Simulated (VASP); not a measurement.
# Cu in VASP: notebook, part 2 of 2

VASP 6.6.1.

**3. Single point, PBEsol**

Contents of INCAR:

```
SYSTEM = Cu
PREC     = Accurate       ! precision mode
ENCUT    = 520            ! plane-wave cutoff, eV
EDIFF    = 1E-6           ! SCF threshold, eV
ISMEAR   = -1             ! smearing method
SIGMA    = 0.1            ! smearing width, eV
LREAL    = .FALSE.        ! projectors in reciprocal space
LASPH    = .TRUE.         ! aspherical terms in the spheres
NELM     = 60             ! most SCF steps
ALGO     = Normal         ! electronic algorithm
ISIF     = 2              ! what is computed and relaxed
LWAVE    = .FALSE.        ! write WAVECAR
LCHARG   = .TRUE.         ! write CHGCAR
LDIPOL   = .TRUE.       
IDIPOL   = 3            
DIPOL    = 0.5 0.5 0.500
GGA      = PS             ! functional
LELF     = .TRUE.         ! ELF
LVHAR    = .TRUE.       
LVACPOTAV= .TRUE.       
NBANDS   = 12             ! bands
```

Contents of KPOINTS:

```
regular mesh
0
G
  14 10 1
  0 0 0
```

Contents of POSCAR:

```
Cu
1.0
    2.5198192003      0.0000000000      0.0000000000
    0.0000000000      3.5635624878      0.0000000000
    0.0000000000      0.0000000000     16.0000000000
Cu
1
Direct
    0.0000000000      0.0000000000      0.5000000000
```

Potentials or basis: VASP PAW PBE potentials, release 64 (Cu).

Started as:

```
cat potpaw_PBE.64/Cu/POTCAR > POTCAR
mpirun -np 1 vasp_std > vasp.out
```

OUTCAR:

```text
SYSTEM = Cu
   PREC = Accurate
   ENCUT = 520
   EDIFF = 1E-6
   ISMEAR = -1
   LREAL = .FALSE.
   LASPH = .TRUE.
   NELM = 60
   ISIF = 2
   GGA = PS

 ion  position               nearest neighbor table
   1  0.000  0.000  0.500-

  LATTYP: Found a simple orthorhombic cell.
 ALAT       =     2.5198192003
 B/A-ratio  =     1.4142135624
 C/A-ratio  =     6.3496619115

  Lattice vectors:

 A1 = (   2.5198192003,   0.0000000000,   0.0000000000)
 A2 = (   0.0000000000,   3.5635624878,   0.0000000000)
 A3 = (   0.0000000000,   0.0000000000,  16.0000000000)

Analysis of symmetry for initial positions (statically):
=====================================================================
 Subroutine PRICEL returns:
 Original cell was already a primitive cell.

 Routine SETGRP: Setting up the symmetry group for a
 simple orthorhombic supercell.

 Subroutine GETGRP returns: Found  8 space group operations
 (whereof  8 operations were pure point group operations)
 out of a pool of  8 trial point group operations.

The static configuration has the point symmetry D_2h.

Analysis of symmetry for dynamics (positions and initial velocities):
=====================================================================
 Subroutine PRICEL returns:
 Original cell was already a primitive cell.

 Routine SETGRP: Setting up the symmetry group for a
 simple orthorhombic supercell.

 Subroutine GETGRP returns: Found  8 space group operations
 (whereof  8 operations were pure point group operations)
 out of a pool of  8 trial point group operations.

The dynamic configuration has the point symmetry D_2h.

 Subroutine INISYM returns: Found  8 space group operations
 (whereof  8 operations are pure point group operations),
 and found     1 'primitive' translations

----------------------------------------------------------------------------------------

                                     Primitive cell

  volume of cell :     143.6725
[... 111 lines left out ...]
   LORBIT       =      0    0 simple, 1 ext, 2 COOP (PROOUT), +10 PAW based schemes
   GGA     = PS    functional components
   LHFCALC =     F    Hartree Fock is set to
   AEXX    =    0.0000 exact exchange contribution
   IVDW    =     0    specifies the selected vdW correction
   LEPSILON=     F    determine dielectric tensor
   LRPA    =     F    only Hartree local field effects (RPA)
 non-spin polarized calculation
  energy-cutoff  :      520.00
  volume of cell :      143.67
 maximum number of plane-waves:      3896
 NGX is ok and might be reduce to    20
   NGX =  9   NGY = 13   NGZ = 59

 number of electron      11.0000002 magnetization

 dipolmoment           0.000000      0.000000     -0.000000 electrons x Angstroem

 Free energy of the ion-electron system (eV)
  ---------------------------------------------------
  ext. energy  EPLUGINS =         0.00000000
  ---------------------------------------------------
  free energy    TOTEN  =        -2.05571011 eV

  energy without entropy =       -2.03375931  energy(sigma->0) =       -2.04473471

 E-fermi :  -4.0639     XC(G=0):  -2.2537

 val. band max:       -4.2036376924   @ k =   0.1429   0.4000   0.0000
 cond. band min:      -3.9990024852   @ k =   0.0000   0.5000   0.0000
 fundamental gap:      0.2046352072
 Fermi energy:        -4.0638687658

 k-point     1 :       0.0000    0.0000    0.0000
  band No.  band energies     occupation
      1      -7.4092      2.00000
      2      -5.7115      2.00000
      3      -5.0553      1.99990
      4      -4.9296      1.99965
      5      -4.5501      1.98466
      6      -4.5109      1.97737
      7      -1.8589      0.00000
      8       0.7782      0.00000
      9       1.6356      0.00000
     10       1.8905      0.00000
     11       4.2053      0.00000
     12       4.2938      0.00000
[... 331 lines left out ...]
 k-point    24 :       0.5000    0.2000    0.0000
  band No.  band energies     occupation
      1      -5.5955      2.00000
      2      -5.5749      2.00000
      3      -4.8809      1.99943
      4      -4.7910      1.99861
      5      -4.6211      1.99242
      6      -0.9232      0.00000
      7       0.5067      0.00000
      8       4.1608      0.00000
      9       5.7208      0.00000
     10       6.9862      0.00000
     11       6.9963      0.00000
     12       7.2030      0.00000

 [... further k-points ...]
[... 5 lines left out ...]
  --------------------------------------------------------------------------------------
  -------------------------------------------------------------------------------------
  Total       -2.0646378     -1.6258580     -0.0079072      0.0000000      0.0000000      0.0000000
  in kB      -23.0239966    -18.1309043     -0.0881779      0.0000000      0.0000000      0.0000000
  external PRESSURE =     -13.7476929 kB  Pullay stress =       0.0000000 kB

 VOLUME and BASIS-vectors are now :
 -----------------------------------------------------------------------------
  energy-cutoff  :      520.00
  volume of cell :      143.67
      direct lattice vectors                 reciprocal lattice vectors
     2.519819200  0.000000000  0.000000000     0.396853869  0.000000000  0.000000000
     0.000000000  3.563562488  0.000000000     0.000000000  0.280618062  0.000000000
     0.000000000  0.000000000 16.000000000     0.000000000  0.000000000  0.062500000

 POSITION                                       TOTAL-FORCE (eV/Angst)
 -----------------------------------------------------------------------------------
      0.00000      0.00000      8.00000         0.000000      0.000000      0.000000
 -----------------------------------------------------------------------------------
    total drift:                               -0.000000     -0.000000      0.000000

  FREE ENERGIE OF THE ION-ELECTRON SYSTEM (eV)
  ---------------------------------------------------
  free  energy   TOTEN  =        -2.0557101058 eV

  energy  without entropy=       -2.0337593107  energy(sigma->0) =       -2.04473471

 vacuum level on the upper side and lower side of the slab         1.051         1.051
```

stdout:

```text
POSCAR found type information on POSCAR Cu
 POSCAR found :  1 types and       1 ions
 scaLAPACK will be used
 -----------------------------------------------------------------------------
|                                                                             |
[... 23 lines left out ...]
|     field-free region was found. Please increase the size of  your cell     |
|     in the dimension of the dipole correction to obtain accurate            |
|     workfunction values.                                                    |
|                                                                             |
 -----------------------------------------------------------------------------
```

Wall time 39 s (1 thread of Intel Xeon 6975P-C (Granite Rapids), shared host); peak memory 0.27 GiB.

What came out:

- Free energy: -2.0557 eV
- Band gap on the k mesh: zero (an odd number of electrons rules out a gap without spin polarisation)

Caveat: the PAW data sets were made with another functional, which shifts forces and pressure a little.
